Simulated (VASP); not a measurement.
Calculation: vdW-DF-cx, VASP's PBE PAW potentials (set 64) (plane waves; VASP 6.6.1).

VASP input:

**POSCAR**
```
Mg2Si
1
    0.0000000000     3.1606069701     3.1606069701
    3.1606069701     0.0000000000     3.1606069701
    3.1606069701     3.1606069701    -0.0000000000
Mg Si
2 1
Direct
  0.2500000000   0.2500000000   0.2500000000
  0.7500000000   0.7500000000   0.7500000000
  0.0000000000   1.0000000000   1.0000000000
```

### KPOINTS
```
K-points
0
Gamma
  6 6 6
```

**INCAR**
```
LCHARG = .False.
LASPH = .True.   # aspherical one-centre terms
ENCUT = 520
LUSE_VDW = .True.
PREC = Accurate
NSW = 60   # most ionic steps
IBRION = 2
EDIFFG = -0.02
ISIF = 3   # ions, shape and volume
EDIFF = 1E-6
LREAL = .False.   # projection in real space or not
LWAVE = .False.
AGGAC = 0.0
SIGMA = 0.05
GGA = CX
SYSTEM = Mg2Si
NELM = 100   # most electronic steps
ISMEAR = 0   # Gaussian
ALGO = Normal   # blocked Davidson
```

POTCAR, in this order: Mg Si (PBE.64 set). Program: vasp_std.

What does the run give for the energy per atom (σ→0), volume per atom, band gap (on the k-mesh)?

The energy per atom (σ→0) comes out as -167.5 kJ/mol-atom, the band gap (on the k-mesh) is 0.17 eV and the volume per atom is 21.30 Å³/atom.

**OSZICAR**
```
...
       N       E                     dE             d eps       ncg     rms          rms(c)
DAV:   1    -0.520875542397E+01   -0.22703E-02   -0.24450E-02   288   0.859E-01    0.136E-01
DAV:   2    -0.520796357045E+01    0.79185E-03   -0.22473E-03   264   0.228E-01    0.712E-02
DAV:   3    -0.520782865667E+01    0.13491E-03   -0.72067E-04   288   0.121E-01    0.149E-02
DAV:   4    -0.520782285094E+01    0.58057E-05   -0.17048E-05   304   0.315E-02    0.107E-02
DAV:   5    -0.520781897038E+01    0.38806E-05   -0.13744E-06   216   0.117E-02    0.424E-03
DAV:   6    -0.520781909778E+01   -0.12740E-06   -0.79550E-08   152   0.205E-03
   2 F= -.52078191E+01 E0= -.52078008E+01  d E =-.133477E-02
```

The compound is Mg2Si in the antifluorite structure. This run relaxes it. Symmetry was kept, so distortions that lower it aren't found.
